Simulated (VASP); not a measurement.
Method: PBE GGA, VASP's PBE PAW potentials (set 64) (plane waves; VASP).

A VASP calculation is set up with these files.

POSCAR:
```
Ta
1
   -1.6597305188     1.6099386032     1.6597305188
    1.6597305188    -1.6099386032     1.6597305188
    1.6597305188     1.6099386032    -1.6597305188
Ta
1
Direct
  0.0000000000   0.0000000000   0.0000000000
```

KPOINTS:
```
Regular mesh
0
G
14 14 14
```

**INCAR**
```
SYSTEM = Ta
PREC = Accurate
ENCUT = 480
EDIFF = 1E-7
NELM = 100
ALGO = Normal
LREAL = .FALSE.
LASPH = .TRUE.
ISMEAR = 1
SIGMA = 0.1
GGA = PE
LMAXMIX = 6
LWAVE = .FALSE.
LCHARG = .FALSE.
ISIF = 2
```

POTCAR, in this order: Ta_pv (PBE.64 set). Program: vasp_std.

The run wrote:

**OSZICAR**
```
       N       E                     dE             d eps       ncg     rms          rms(c)
DAV:   1     0.435087160085E+02    0.43509E+02   -0.63475E+03  4392   0.110E+03
DAV:   2    -0.116009045005E+02   -0.55110E+02   -0.54344E+02  5586   0.239E+02
DAV:   3    -0.122463288557E+02   -0.64542E+00   -0.62824E+00  5076   0.257E+01
DAV:   4    -0.122500841862E+02   -0.37553E-02   -0.37485E-02  4997   0.173E+00
DAV:   5    -0.122501122932E+02   -0.28107E-04   -0.28105E-04  4889   0.123E-01    0.139E+01
DAV:   6    -0.119121284738E+02    0.33798E+00   -0.37380E-01  4549   0.752E+00    0.687E+00
DAV:   7    -0.118054300275E+02    0.10670E+00   -0.31950E-01  4605   0.660E+00    0.377E-01
DAV:   8    -0.118040370120E+02    0.13930E-02   -0.24580E-03  4882   0.647E-01    0.622E-02
DAV:   9    -0.118040597176E+02   -0.22706E-04   -0.34296E-05  4958   0.757E-02    0.340E-02
DAV:  10    -0.118040546825E+02    0.50351E-05   -0.36630E-06  4703   0.278E-02    0.508E-03
DAV:  11    -0.118040549750E+02   -0.29254E-06   -0.92163E-08  3497   0.463E-03    0.323E-04
DAV:  12    -0.118040548975E+02    0.77507E-07   -0.43980E-09  2303   0.831E-04
   1 F= -.11804055E+02 E0= -.11804449E+02  d E =0.118336E-02
```

**OUTCAR**
```
------------------------ aborting loop because EDIFF is reached ----------------------------------------
  FORCE on cell =-STRESS in cart. coord.  units (eV):
  Direction    XX          YY          ZZ          XY          YZ          ZX
  --------------------------------------------------------------------------------------
  Total        0.5847731      1.0471156      0.5847731     -0.0000000     -0.0000000      0.0000000
  in kB       52.8145412     94.5715991     52.8145412     -0.0000000     -0.0000000      0.0000000
  external PRESSURE =      66.7335605 kB  Pullay stress =       0.0000000 kB
  volume of cell :       17.74
      direct lattice vectors                 reciprocal lattice vectors
    -1.659730519  1.609938603  1.659730519     0.000000000  0.310570850  0.301253724
     1.659730519 -1.609938603  1.659730519     0.301253724  0.000000000  0.301253724
     1.659730519  1.609938603 -1.659730519     0.301253724  0.310570850  0.000000000
 POSITION                                       TOTAL-FORCE (eV/Angst)
 -----------------------------------------------------------------------------------
      0.00000      0.00000      0.00000        -0.000000      0.000000     -0.000000
 -----------------------------------------------------------------------------------
    total drift:                                0.000000     -0.000000      0.000000
  FREE ENERGIE OF THE ION-ELECTRON SYSTEM (eV)
  ---------------------------------------------------
  free  energy   TOTEN  =       -11.8040548975 eV

  energy  without entropy=      -11.8052382531  energy(sigma->0) =      -11.80444935
```
(Selected blocks of OUTCAR.)

**OUTCAR**
```
 val. band max:        5.5678630103   @ k =   0.0000   0.2143   0.0000

 cond. band min:       5.6015546446   @ k =   0.0714   0.1429   0.0000


 Fermi energy:         5.5986876012

 k-point     1 :       0.0000    0.0000    0.0000
  band No.  band energies     occupation
      1     -27.4104      2.00000
      2     -27.4104      2.00000
      3     -27.3994      2.00000
      4      -2.3642      2.00000
      5       6.0832     -0.00000
      6       6.4854     -0.00000
      7       6.4854     -0.00000
      8       9.3851      0.00000
      9       9.9357      0.00000

 k-point     2 :       0.0714    0.0000    0.0000
  band No.  band energies     occupation
      1     -27.4717      2.00000
      2     -27.4312      2.00000
      3     -27.4056      2.00000
      4      -2.1296      2.00000
      5       6.0507     -0.00000
      6       6.4290     -0.00000
      7       6.5894     -0.00000
      8       9.3242      0.00000
      9       9.7645      0.00000

 k-point     3 :       0.1429    0.0000    0.0000
  band No.  band energies     occupation
      1     -27.6545      2.00000
      2     -27.4891      2.00000
      3     -27.4088      2.00000
      4      -1.4676      2.00000
      5       5.7024     -0.05706
      6       6.1822     -0.00000
      7       7.2033     -0.00000
      8       9.1215      0.00000
      9       9.6367      0.00000

 k-point     4 :       0.2143    0.0000    0.0000
  band No.  band energies     occupation
      1     -27.9103      2.00000
      2     -27.5718      2.00000
      3     -27.4130      2.00000
      4      -0.5168      2.00000
      5       5.1878      2.00000
      6       5.7407     -0.06201
      7       8.2761      0.00000
      8       9.1154      0.00000
      9       9.7164      0.00000

 k-point     5 :       0.2857    0.0000    0.0000
  band No.  band energies     occupation
      1     -28.1833      2.00000
      2     -27.6622      2.00000
      3     -27.4177      2.00000
...
```

Unless said otherwise, spin-orbit coupling is left out, though it shifts the bands of the heavy elements here.

The compound is Ta in the bcc structure. This cell was strained or had an atom moved on purpose.
